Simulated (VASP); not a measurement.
# TiAs (P4/mmm) in VASP: notebook

Aim: see how the results for TiAs move with the level of theory and the settings. Levels: PBE, PBEsol. Tasks: vibrations by perturbation theory.

All numbers are computed with VASP 6.6.1; they aren't measurements. Logs are shortened: lines on timing, memory, paths and dates and some standing lists are left out, and cuts for length are marked.

## 1. The cell of the first run

The structure is tetragonal, space group P4/mmm (No. 123). Conventional cell: a = 3.586 Å, b = 3.586 Å, c = 2.809 Å, α = 90.00°, β = 90.00°, γ = 90.00°. Ti (site symmetry 4/mmm) has 4 As at 2.54 Å and 2 Ti at 2.81 Å within 3.3 Å. Within 3.3 Å of As (site symmetry 4/mmm) lie 4 Ti at 2.54 Å and 2 As at 2.81 Å.

## 2. Vibrations by perturbation theory, PBE

Contents of INCAR:

```
ALGO = Normal ; EDIFF = 1E-8
ENCUT = 500 ; GGA = PE
GGA_COMPAT = F ; IBRION = 8
ISIF = 2 ; ISMEAR = -1
LASPH = T ; LCHARG = F
LREAL = F ; LWAVE = F
NELM = 120 ; NSW = 1
PREC = Accurate ; SIGMA = 0.05
```

Contents of KPOINTS:

```
k-points
0
Gamma
  8 8 9
```

Contents of POSCAR:

```
TiAs
1.0
    3.5863300000      0.0000000000      0.0000000000
    0.0000000000      3.5863300000      0.0000000000
    0.0000000000      0.0000000000      2.8093200000
Ti As
1 1
Direct
    0.0000000000      0.0000000000      0.0000000000
    0.5000000000      0.5000000000      0.0000000000
```

Potentials or basis: VASP PAW PBE potentials, release 64 (Ti_sv, As).

The run is started by

```console
$ cat potpaw_PBE.64/Ti_sv/POTCAR potpaw_PBE.64/As/POTCAR > POTCAR
$ mpirun -np 1 vasp_std > vasp.out
```

OUTCAR:

```text
EDIFF = 1E-8
   ENCUT = 500
   GGA = PE
   IBRION = 8
   ISIF = 2
   ISMEAR = -1
   LASPH = T
   LREAL = F
   NELM = 120
   NSW = 1
   PREC = Accurate

 ion  position               nearest neighbor table
   1  0.000  0.000  0.000-   2 2.54   2 2.54   2 2.54   2 2.54
   2  0.500  0.500  0.000-   1 2.54   1 2.54   1 2.54   1 2.54

  LATTYP: Found a simple tetragonal cell.
 ALAT       =     3.5863300000
 C/A-ratio  =     0.7833411872

  Lattice vectors:

 A1 = (   3.5863300000,   0.0000000000,   0.0000000000)
 A2 = (   0.0000000000,   3.5863300000,   0.0000000000)
 A3 = (   0.0000000000,   0.0000000000,   2.8093200000)

Analysis of symmetry for initial positions (statically):
=====================================================================
 Subroutine PRICEL returns:
 Original cell was already a primitive cell.

 Routine SETGRP: Setting up the symmetry group for a
 simple tetragonal supercell.

 Subroutine GETGRP returns: Found 16 space group operations
 (whereof 16 operations were pure point group operations)
 out of a pool of 16 trial point group operations.

The static configuration has the point symmetry D_4h.

Analysis of symmetry for dynamics (positions and initial velocities):
=====================================================================
 Subroutine PRICEL returns:
 Original cell was already a primitive cell.

 Routine SETGRP: Setting up the symmetry group for a
 simple tetragonal supercell.

 Subroutine GETGRP returns: Found 16 space group operations
 (whereof 16 operations were pure point group operations)
 out of a pool of 16 trial point group operations.

The dynamic configuration has the point symmetry D_4h.

 Subroutine INISYM returns: Found 16 space group operations
 (whereof 16 operations are pure point group operations),
 and found     1 'primitive' translations

----------------------------------------------------------------------------------------

                                     Primitive cell

  volume of cell :      36.1328

  direct lattice vectors                    reciprocal lattice vectors
     3.586330000  0.000000000  0.000000000     0.278836582  0.000000000  0.000000000
     0.000000000  3.586330000  0.000000000     0.000000000  0.278836582  0.000000000
     0.000000000  0.000000000  2.809320000     0.000000000  0.000000000  0.355958025

  length of vectors
     3.586330000  3.586330000  2.809320000     0.278836582  0.278836582  0.355958025

  position of ions in fractional coordinates (direct lattice)
     0.000000000  0.000000000  0.000000000
     0.500000000  0.500000000  0.000000000

  ion indices of the primitive-cell ions
   primitive index   ion index
                 1           1
                 2           2

----------------------------------------------------------------------------------------

 KPOINTS: k-points

Automatic generation of k-mesh.
 Grid dimensions read from file:
 generate k-points for:    8    8    9

 Generating k-lattice:

  Cartesian coordinates                     Fractional coordinates (reciprocal lattice)
     0.034854573  0.000000000  0.000000000     0.125000000  0.000000000  0.000000000
     0.000000000  0.034854573  0.000000000     0.000000000  0.125000000  0.000000000
     0.000000000  0.000000000  0.039550892     0.000000000  0.000000000  0.111111111

  Length of vectors
     0.034854573  0.034854573  0.039550892

  Shift w.r.t. Gamma in fractional coordinates (k-lattice)
     0.000000000  0.000000000  0.000000000
[... 82 lines left out ...]
 non-spin polarized calculation
  energy-cutoff  :      500.00
  volume of cell :       36.13
 maximum number of plane-waves:       938
 NGX is ok and might be reduce to    28
   NGX = 13   NGY = 13   NGZ = 11

--------------------------------------- Ionic step        1  -------------------------------------------

 number of electron      17.0000000 magnetization

 Free energy of the ion-electron system (eV)
  ---------------------------------------------------
  ext. energy  EPLUGINS =         0.00000000
  ---------------------------------------------------
  free energy    TOTEN  =       -12.95224814 eV

  energy without entropy =      -12.93247979  energy(sigma->0) =      -12.94236397

 E-fermi :   7.6290     XC(G=0): -10.9984

 val. band max:        7.6134079131   @ k =   0.2500   0.2500   0.3333
 cond. band min:       7.6411928132   @ k =   0.5000   0.3750   0.3333
 fundamental gap:      0.0277849001
 Fermi energy:         7.6289904917

 k-point     1 :       0.0000    0.0000    0.0000
  band No.  band energies     occupation
      1     -49.5422      2.00000
      2     -25.8843      2.00000
      3     -25.8843      2.00000
      4     -25.4394      2.00000
      5      -5.7199      2.00000
      6       5.8962      2.00000
      7       6.0074      2.00000
      8       6.2543      2.00000
      9       6.2543      2.00000
     10       7.8771      0.01391
     11       9.7381      0.00000
     12       9.7381      0.00000
[... 331 lines left out ...]
 k-point    24 :       0.5000    0.1250    0.1111
  band No.  band energies     occupation
      1     -49.5314      2.00000
      2     -25.9385      2.00000
      3     -25.8755      2.00000
      4     -25.4924      2.00000
      5      -4.3146      2.00000
      6       1.5197      2.00000
      7       4.1348      2.00000
      8       6.6343      2.00000
      9       8.2003      0.00002
     10       9.0272      0.00000
     11       9.3751      0.00000
     12      11.0127      0.00000

 [... further k-points ...]

------------------------ aborting loop because EDIFF is reached ----------------------------------------

  FORCE on cell =-STRESS in cart. coord.  units (eV):
  Direction    XX          YY          ZZ          XY          YZ          ZX
  --------------------------------------------------------------------------------------
  -------------------------------------------------------------------------------------
  Total        0.9859506      0.9859506      1.4922720      0.0000000     -0.0000000      0.0000000
  in kB       43.7183772     43.7183772     66.1693513      0.0000000     -0.0000000      0.0000000
  external PRESSURE =      51.2020352 kB  Pullay stress =       0.0000000 kB

 VOLUME and BASIS-vectors are now :
 -----------------------------------------------------------------------------
  energy-cutoff  :      500.00
  volume of cell :       36.13
      direct lattice vectors                 reciprocal lattice vectors
     3.586330000  0.000000000  0.000000000     0.278836582  0.000000000  0.000000000
     0.000000000  3.586330000  0.000000000     0.000000000  0.278836582  0.000000000
     0.000000000  0.000000000  2.809320000     0.000000000  0.000000000  0.355958025

 POSITION                                       TOTAL-FORCE (eV/Angst)
 -----------------------------------------------------------------------------------
      0.00000      0.00000      0.00000         0.000000      0.000000      0.000000
      1.79316      1.79316      0.00000         0.000000      0.000000      0.000000
 -----------------------------------------------------------------------------------
    total drift:                               -0.000000     -0.000000     -0.000000

  FREE ENERGIE OF THE ION-ELECTRON SYSTEM (eV)
  ---------------------------------------------------
  free  energy   TOTEN  =       -12.9522481424 eV

  energy  without entropy=      -12.9324797928  energy(sigma->0) =      -12.94236397

[... ionic steps 2 to 3 ...]

--------------------------------------- Ionic step        4  -------------------------------------------

------------------------ aborting loop because EDIFF is reached ----------------------------------------
[... 11 lines left out ...]
[... ionic steps 8 to 8 ...]

--------------------------------------- Ionic step        9  -------------------------------------------

 Free energy of the ion-electron system (eV)
  ---------------------------------------------------
  ---------------------------------------------------
  free energy    TOTEN  =        -0.03018712 eV

  energy without entropy =       -0.03018710

------------------------ aborting loop because EDIFF is reached ----------------------------------------

 INTERNAL STRAIN TENSOR  FOR ION    2  DIRECTION 3   (eV/Angst):
 -----------------------------------------------------------------------------
     0.00865  0.00000  0.00000
     0.00000  0.00865  0.00000
     0.00000 -0.00000 -0.03990

 INTERNAL STRAIN TENSOR FOR ION    2 for displacements in x,y,z  (eV/Angst):
          X           Y           Z          XY          YZ          ZX
  --------------------------------------------------------------------------------
  x     0.00000     0.00000     0.00000     0.00000     0.00000     0.00000
  y     0.00000     0.00000     0.00000     0.00000     0.00000     0.00000
  z     0.00000     0.00000     0.00000     0.00000     0.00000     0.00000

 SECOND DERIVATIVES (NOT SYMMETRIZED)
 ------------------------------------
               1X          1Y          1Z          2X          2Y          2Z
  1X    -9.966367    0.000000    0.000000    9.966367    0.000000    0.000000
  1Y     0.000000   -9.966367    0.000000    0.000000    9.966367    0.000000
  1Z    -0.000000   -0.000000    1.702300    0.000000    0.000000   -1.702300
  2X     9.933034    0.000000    0.000000   -9.933034    0.000000    0.000000
  2Y     0.000000    9.933034    0.000000    0.000000   -9.933034    0.000000
  2Z    -0.000000    0.000000   -1.693939    0.000000    0.000000    1.693939

 Eigenvectors and eigenvalues of the dynamical matrix
 ----------------------------------------------------

   1 f  =    9.125505 THz    57.337242 2PiTHz  304.394098 cm-1    37.740041 meV
             X         Y         Z           dx          dy          dz
      0.000000  0.000000  0.000000     0.000000    0.781601   -0.000000
      1.793165  1.793165  0.000000    -0.000000   -0.623778   -0.000000
[... 21 lines left out ...]
   6 f/i=    3.770282 THz    23.689378 2PiTHz  125.763060 cm-1    15.592625 meV
             X         Y         Z           dx          dy          dz
      0.000000  0.000000  0.000000    -0.000000    0.000000   -0.781840
      1.793165  1.793165  0.000000     0.000000    0.000000    0.623479

--------------------------------------------------------------------------------------------------------

 ELASTIC MODULI CONTR FROM IONIC RELAXATION (kBar)
 Direction    XX          YY          ZZ          XY          YZ          ZX
 --------------------------------------------------------------------------------
 XX           0.0000      0.0000      0.0000      0.0000      0.0000      0.0000
 YY           0.0000      0.0000      0.0000      0.0000      0.0000      0.0000
 ZZ           0.0000      0.0000      0.0000      0.0000      0.0000      0.0000
 XY           0.0000      0.0000      0.0000      0.0000      0.0000      0.0000
 YZ           0.0000      0.0000      0.0000      0.0000      0.0000      0.0000
 ZX           0.0000      0.0000      0.0000      0.0000      0.0000      0.0000
 --------------------------------------------------------------------------------
```

Run time: 12 min. Hardware: 1 thread of Intel Xeon 8259CL, shared host; peak memory 0.31 GiB.

Results:

- Highest phonon frequency at Γ: 304 cm⁻¹
- Most unstable mode: 126i cm⁻¹

Phonon frequencies in cm⁻¹ (negative: imaginary):
| q point | frequencies |
| --- | --- |
| (0.000, 0.000, 0.000) | -126 0 0 0 304 304 |

Caveat: the cell stands under pressure or tension, which shifts response properties; some modes are imaginary.

## 3. Vibrations by perturbation theory, PBEsol

Contents of INCAR:

```
SYSTEM = TiAs
PREC = Accurate
ENCUT = 500
EDIFF = 1E-8
ISMEAR = -1
SIGMA = 0.05
LREAL = .FALSE.
LASPH = .TRUE.
NELM = 120
ALGO = Normal
ISIF = 2
LWAVE = .FALSE.
LCHARG = .FALSE.
GGA = PS
NBANDS = 16
IBRION = 8
NSW = 1
GGA_COMPAT = .FALSE.
```

Contents of KPOINTS:

```
Automatic mesh
0
G
  8 8 9
  0 0 0
```

POSCAR is that of step 2.

Potentials or basis: VASP PAW PBE potentials, release 64 (Ti_sv, As).

The run is started by

```console
$ cat potpaw_PBE.64/Ti_sv/POTCAR potpaw_PBE.64/As/POTCAR > POTCAR
$ mpirun -np 1 vasp_std > vasp.out
```

OUTCAR:

```text
SYSTEM = TiAs
   PREC = Accurate
   ENCUT = 500
   EDIFF = 1E-8
   ISMEAR = -1
   LREAL = .FALSE.
   LASPH = .TRUE.
   NELM = 120
   ISIF = 2
   GGA = PS
   IBRION = 8
   NSW = 1

 ion  position               nearest neighbor table
   1  0.000  0.000  0.000-   2 2.54   2 2.54   2 2.54   2 2.54
   2  0.500  0.500  0.000-   1 2.54   1 2.54   1 2.54   1 2.54

  LATTYP: Found a simple tetragonal cell.
 ALAT       =     3.5863300000
 C/A-ratio  =     0.7833411872

  Lattice vectors:

 A1 = (   3.5863300000,   0.0000000000,   0.0000000000)
 A2 = (   0.0000000000,   3.5863300000,   0.0000000000)
 A3 = (   0.0000000000,   0.0000000000,   2.8093200000)

Analysis of symmetry for initial positions (statically):
=====================================================================
 Subroutine PRICEL returns:
 Original cell was already a primitive cell.

 Routine SETGRP: Setting up the symmetry group for a
 simple tetragonal supercell.

 Subroutine GETGRP returns: Found 16 space group operations
[... 693 lines left out ...]
 INTERNAL STRAIN TENSOR  FOR ION    2  DIRECTION 3   (eV/Angst):
 -----------------------------------------------------------------------------
     0.00897  0.00000  0.00000
     0.00000  0.00897 -0.00000
     0.00000 -0.00000 -0.03915

 INTERNAL STRAIN TENSOR FOR ION    2 for displacements in x,y,z  (eV/Angst):
          X           Y           Z          XY          YZ          ZX
  --------------------------------------------------------------------------------
  x     0.00000     0.00000     0.00000     0.00000     0.00000     0.00000
  y     0.00000     0.00000     0.00000     0.00000     0.00000     0.00000
  z     0.00000     0.00000     0.00000     0.00000     0.00000     0.00000

 SECOND DERIVATIVES (NOT SYMMETRIZED)
 ------------------------------------
               1X          1Y          1Z          2X          2Y          2Z
  1X    -9.598700    0.000000    0.000000    9.598700    0.000000    0.000000
  1Y     0.000000   -9.598700    0.000000    0.000000    9.598700    0.000000
  1Z     0.000000   -0.000000    1.597475    0.000000    0.000000   -1.597475
  2X     9.581246    0.000000    0.000000   -9.581246    0.000000    0.000000
  2Y     0.000000    9.581246    0.000000    0.000000   -9.581246    0.000000
  2Z    -0.000000    0.000000   -1.583772    0.000000   -0.000000    1.583772

 Eigenvectors and eigenvalues of the dynamical matrix
 ----------------------------------------------------

   1 f  =    8.958266 THz    56.286444 2PiTHz  298.815582 cm-1    37.048394 meV
             X         Y         Z           dx          dy          dz
      0.000000  0.000000  0.000000     0.781369    0.000000    0.000000
      1.793165  1.793165  0.000000    -0.624070   -0.000000    0.000000
[... 21 lines left out ...]
   6 f/i=    3.649742 THz    22.932008 2PiTHz  121.742305 cm-1    15.094115 meV
             X         Y         Z           dx          dy          dz
      0.000000  0.000000  0.000000     0.000000   -0.000000   -0.782400
      1.793165  1.793165  0.000000     0.000000   -0.000000    0.622776

--------------------------------------------------------------------------------------------------------

 ELASTIC MODULI CONTR FROM IONIC RELAXATION (kBar)
 Direction    XX          YY          ZZ          XY          YZ          ZX
 --------------------------------------------------------------------------------
 XX           0.0000      0.0000      0.0000      0.0000      0.0000      0.0000
 YY           0.0000      0.0000      0.0000      0.0000      0.0000      0.0000
 ZZ           0.0000      0.0000      0.0000      0.0000      0.0000      0.0000
 XY           0.0000      0.0000      0.0000      0.0000      0.0000      0.0000
 YZ           0.0000      0.0000      0.0000      0.0000      0.0000      0.0000
 ZX           0.0000      0.0000      0.0000      0.0000      0.0000      0.0000
 --------------------------------------------------------------------------------
```

It took 12 min on 1 thread of Intel Xeon 8259CL, shared host; peak memory 0.34 GiB.

Results:

* Highest phonon frequency at Γ: 299 cm⁻¹
* Most unstable mode: 122i cm⁻¹

Phonon frequencies in cm⁻¹ (negative: imaginary):
```
              q point         frequencies
(0.000, 0.000, 0.000)  -122 0 0 0 299 299
```

Caveat: some modes are imaginary; the PAW data sets were made with another functional, which shifts forces and pressure a little.
